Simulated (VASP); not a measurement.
# TiCl2 (Fm-3m) in VASP: further runs, part 2 of 2

VASP 6.6.1.

## (5) Single point, r2SCAN, collinear spin

This run uses another cell than the first one, of 20.53 Å³/atom.

The input, POSCAR:

```
TiCl2
1.0
    0.0000000000      3.1345682117      3.1345682117
    3.1345682117      0.0000000000      3.1345682117
    3.1345682117      3.1345682117      0.0000000000
Ti Cl
1 2
Direct
    0.0000000000      0.0000000000      0.0000000000
    0.2500000000      0.2500000000      0.2500000000
    0.7500000000      0.7500000000      0.7500000000
```

The input, INCAR.step1:

```
PREC     = Accurate       # precision mode
ENCUT    = 520            # plane-wave cutoff, eV
ISMEAR   = 0              # smearing method
SIGMA    = 0.02           # smearing width, eV
LREAL    = False          # projectors in reciprocal space
LASPH    = True           # aspherical terms in the spheres
NELM     = 150            # most SCF steps
ISPIN    = 2              # spin polarisation
MAGMOM   = 0.5 0 0        # initial moments
LMAXMIX  = 4              # l up to which the mixer works
NBANDS   = 24             # bands
GGA      = PE             # functional
ALGO     = Normal         # electronic algorithm
EDIFF    = 1E-4           # SCF threshold, eV
LWAVE    = True           # write WAVECAR
LCHARG   = False          # write CHGCAR
```

The input, INCAR.step2:

```
PREC     = Accurate       # precision mode
ENCUT    = 520            # plane-wave cutoff, eV
EDIFF    = 1E-7           # SCF threshold, eV
ISMEAR   = 0              # smearing method
SIGMA    = 0.02           # smearing width, eV
LREAL    = False          # projectors in reciprocal space
LASPH    = True           # aspherical terms in the spheres
NELM     = 150            # most SCF steps
ALGO     = Normal         # electronic algorithm
ISIF     = 2              # what is computed and relaxed
LWAVE    = False          # write WAVECAR
LCHARG   = False          # write CHGCAR
ISPIN    = 2              # spin polarisation
MAGMOM   = 0.5 0 0        # initial moments
LORBIT   = 11             # projections on sites
LMAXMIX  = 4              # l up to which the mixer works
METAGGA  = R2SCAN         # meta-GGA
LMIXTAU  = True         
NBANDS   = 24             # bands
ISTART   = 1
```

The input, KPOINTS:

```
regular mesh
0
Gamma
  8 8 8
```

Started as:

```
> cat potpaw_PBE.64/Ti_sv/POTCAR potpaw_PBE.64/Cl/POTCAR > POTCAR
> cp INCAR.step1 INCAR
> mpirun -np 1 vasp_std > vasp.out
> cp INCAR.step2 INCAR
> mpirun -np 1 vasp_std > vasp.out
```

Wall time 2.4 min (1 thread of Intel Xeon 6975P-C (Granite Rapids), shared host); peak memory 0.29 GiB.

Results (log left out):

```
Free energy                                           : -29.8797 eV
Pressure                                              : 0.0 GPa
Band gap on the k mesh                                : 1.86 eV (least direct gap 1.88 eV)
Net moment                                            : 2.00 μB per cell
Site moments                                          : Ti +1.68; Cl -0.03 μB
Valence electrons inside the program's atomic spheres : Ti 10.05; Cl 5.21
```

Levels at points of the mesh, in eV from the valence-band top:
Spin up:
```csv
k point,band 11,band 12,band 13,band 14,band 15,band 16,band 17,band 18
"(0.00, 0.00, 0.00)",-3.28,-3.28,-0.45,-0.45,3.03,3.03,3.03,3.11
"(0.50, 0.00, 0.00)",-4.69,-4.69,-0.09,-0.09,1.86,2.63,2.63,6.10
"(0.50, 0.50, 0.00)",-3.30,-2.45,-0.39,-0.03,1.86,2.28,2.28,4.48
```
Spin down:
| k point | band 10 | band 11 | band 12 | band 13 | band 14 | band 15 |
| --- | --- | --- | --- | --- | --- | --- |
| (0.00, 0.00, 0.00) | -3.28 | -3.28 | -3.28 | 2.60 | 2.60 | 3.93 |
| (0.50, 0.00, 0.00) | -4.90 | -4.66 | -4.66 | 2.73 | 2.73 | 2.81 |
| (0.50, 0.50, 0.00) | -3.23 | -3.23 | -2.47 | 2.12 | 2.79 | 3.14 |

Caveat: the PAW data sets were made with another functional, which shifts forces and pressure a little.

## (6) Single point, r2SCAN, collinear spin

This run uses another cell than the first one, of 20.53 Å³/atom.

POSCAR is that of step 5.

The input, INCAR.step1:

```
SYSTEM = TiCl2
PREC = Accurate ; ENCUT = 520
ISMEAR = 0 ; SIGMA = 0.02
LREAL = .False. ; LASPH = .True.
NELM = 150 ; ISPIN = 2
MAGMOM = 1 0 0 ; LMAXMIX = 4
NBANDS = 24 ; GGA = PE
ALGO = Normal ; EDIFF = 1E-4
LWAVE = .True. ; LCHARG = .False.
```

The input, INCAR.step2:

```
SYSTEM = TiCl2
PREC = Accurate ; ENCUT = 520
EDIFF = 1E-7 ; ISMEAR = 0
SIGMA = 0.02 ; LREAL = .False.
LASPH = .True. ; NELM = 150
ALGO = Normal ; ISIF = 2
LWAVE = .False. ; LCHARG = .False.
ISPIN = 2 ; MAGMOM = 1 0 0
LORBIT = 11 ; LMAXMIX = 4
METAGGA = R2SCAN ; LMIXTAU = .True.
NBANDS = 24 ; ISTART = 1
```

The input, KPOINTS:

```
regular mesh
0
Gamma
  8 8 8
  0 0 0
```

Potentials or basis: VASP PAW PBE potentials, release 64 (Ti_sv, Cl).

Started as:

```
> cat potpaw_PBE.64/Ti_sv/POTCAR potpaw_PBE.64/Cl/POTCAR > POTCAR
> cp INCAR.step1 INCAR
> mpirun -np 1 vasp_std > vasp.out
> cp INCAR.step2 INCAR
> mpirun -np 1 vasp_std > vasp.out
```

OUTCAR:

```text
SYSTEM = TiCl2
   PREC = Accurate
   ENCUT = 520
   EDIFF = 1E-7
   ISMEAR = 0
   LREAL = .False.
   LASPH = .True.
   NELM = 150
   ISIF = 2
   ISPIN = 2
   LORBIT = 11
   METAGGA = R2SCAN
   ISTART = 1

 ion  position               nearest neighbor table
   1  0.000  0.000  0.000-   2 2.71   3 2.71   3 2.71   3 2.71   3 2.71   2 2.71   2 2.71   2 2.71

   2  0.250  0.250  0.250-   1 2.71   1 2.71   1 2.71   1 2.71
   3  0.750  0.750  0.750-   1 2.71   1 2.71   1 2.71   1 2.71

  LATTYP: Found a face centered cubic cell.
 ALAT       =     6.2691364234

  Lattice vectors:

 A1 = (   0.0000000000,   3.1345682117,   3.1345682117)
 A2 = (   3.1345682117,   0.0000000000,   3.1345682117)
 A3 = (   3.1345682117,   3.1345682117,   0.0000000000)

Analysis of symmetry for initial positions (statically):
=====================================================================
 Subroutine PRICEL returns:
[... 1494 lines left out ...]
     23      16.6481      0.00000
     24      16.7271      0.00000

 [... further k-points ...]

------------------------ aborting loop because EDIFF is reached ----------------------------------------

  FORCE on cell =-STRESS in cart. coord.  units (eV):
  Direction    XX          YY          ZZ          XY          YZ          ZX
  --------------------------------------------------------------------------------------
  -------------------------------------------------------------------------------------
  Total       -0.0041677     -0.0041677     -0.0041677     -0.0000000      0.0000000     -0.0000000
  in kB       -0.1084041     -0.1084041     -0.1084041     -0.0000000      0.0000000     -0.0000000
  external PRESSURE =      -0.1084041 kB  Pullay stress =       0.0000000 kB

 VOLUME and BASIS-vectors are now :
 -----------------------------------------------------------------------------
  energy-cutoff  :      520.00
  volume of cell :       61.60
      direct lattice vectors                 reciprocal lattice vectors
     0.000000000  3.134568212  3.134568212    -0.159511603  0.159511603  0.159511603
     3.134568212  0.000000000  3.134568212     0.159511603 -0.159511603  0.159511603
     3.134568212  3.134568212  0.000000000     0.159511603  0.159511603 -0.159511603

 POSITION                                       TOTAL-FORCE (eV/Angst)
 -----------------------------------------------------------------------------------
      0.00000      0.00000      0.00000         0.000000      0.000000      0.000000
      1.56728      1.56728      1.56728        -0.000000     -0.000000     -0.000000
      4.70185      4.70185      4.70185         0.000000     -0.000000      0.000000
 -----------------------------------------------------------------------------------
    total drift:                               -0.000000      0.000000      0.000000

  FREE ENERGIE OF THE ION-ELECTRON SYSTEM (eV)
  ---------------------------------------------------
  free  energy   TOTEN  =       -29.8797067037 eV

  energy  without entropy=      -29.8797067037  energy(sigma->0) =      -29.87970670

 total charge

# of ion       s       p       d       tot
------------------------------------------
    1        2.081   6.021   1.949  10.050
    2        1.607   3.599   0.000   5.206
    3        1.607   3.599   0.000   5.206
--------------------------------------------------
tot          5.294  13.218   1.949  20.461

 magnetization (x)

# of ion       s       p       d       tot
------------------------------------------
    1        0.020   0.011   1.645   1.676
    2       -0.001  -0.026   0.000  -0.027
    3       -0.001  -0.026   0.000  -0.027
--------------------------------------------------
tot          0.018  -0.041   1.645   1.622
```

OUTCAR.step1:

```text
SYSTEM = TiCl2
   PREC = Accurate
   ENCUT = 520
   ISMEAR = 0
   LREAL = .False.
   LASPH = .True.
[... 1543 lines left out ...]
      0.00000      0.00000      0.00000        -0.000000      0.000000      0.000000
      1.56728      1.56728      1.56728         0.000000      0.000000     -0.000000
      4.70185      4.70185      4.70185        -0.000000     -0.000000      0.000000
 -----------------------------------------------------------------------------------
    total drift:                               -0.000000      0.000000      0.000000

  FREE ENERGIE OF THE ION-ELECTRON SYSTEM (eV)
  ---------------------------------------------------
  free  energy   TOTEN  =       -15.0447511538 eV

  energy  without entropy=      -15.0447511538  energy(sigma->0) =      -15.04475115
```

OSZICAR.step1:

```text
N       E                     dE             d eps       ncg     rms          rms(c)
DAV:   1     0.252857139746E+03    0.25286E+03   -0.11980E+04  2784   0.106E+03
DAV:   2     0.600216371402E+01   -0.24685E+03   -0.23129E+03  3120   0.311E+02
DAV:   3    -0.150741950903E+02   -0.21076E+02   -0.20780E+02  3816   0.919E+01
DAV:   4    -0.157197098686E+02   -0.64551E+00   -0.64255E+00  3664   0.156E+01
DAV:   5    -0.157321265997E+02   -0.12417E-01   -0.12413E-01  3728   0.206E+00    0.848E+00
DAV:   6    -0.149327093291E+02    0.79942E+00   -0.46883E+00  2976   0.178E+01    0.636E+00
DAV:   7    -0.150075493016E+02   -0.74840E-01   -0.56136E-01  3200   0.633E+00    0.306E+00
DAV:   8    -0.150358696437E+02   -0.28320E-01   -0.86807E-02  3344   0.205E+00    0.175E+00
DAV:   9    -0.150428424263E+02   -0.69728E-02   -0.13237E-02  3208   0.884E-01    0.433E-01
DAV:  10    -0.150442755844E+02   -0.14332E-02   -0.29719E-03  3544   0.394E-01    0.125E-01
DAV:  11    -0.150445234635E+02   -0.24788E-03   -0.25076E-04  3192   0.106E-01    0.581E-02
DAV:  12    -0.150446985546E+02   -0.17509E-03   -0.11867E-04  2944   0.662E-02    0.327E-02
DAV:  13    -0.150447511538E+02   -0.52599E-04   -0.32755E-05  2480   0.308E-02
   1 F= -.15044751E+02 E0= -.15044751E+02  d E =-.252182E-58  mag=     1.9999
```

Wall time 2.3 min (1 thread of Intel Xeon 6975P-C (Granite Rapids), shared host); peak memory 0.29 GiB.

What came out:

| Property | Result |
| --- | --- |
| Free energy | -29.8797 eV |
| Pressure | 0.0 GPa |
| Band gap on the k mesh | 1.86 eV (least direct gap 1.88 eV) |
| Net moment | 2.00 μB per cell |
| Site moments | Ti +1.68; Cl -0.03 μB |
| Valence electrons inside the program's atomic spheres | Ti 10.05; Cl 5.21 |

Caveat: the PAW data sets were made with another functional, which shifts forces and pressure a little.
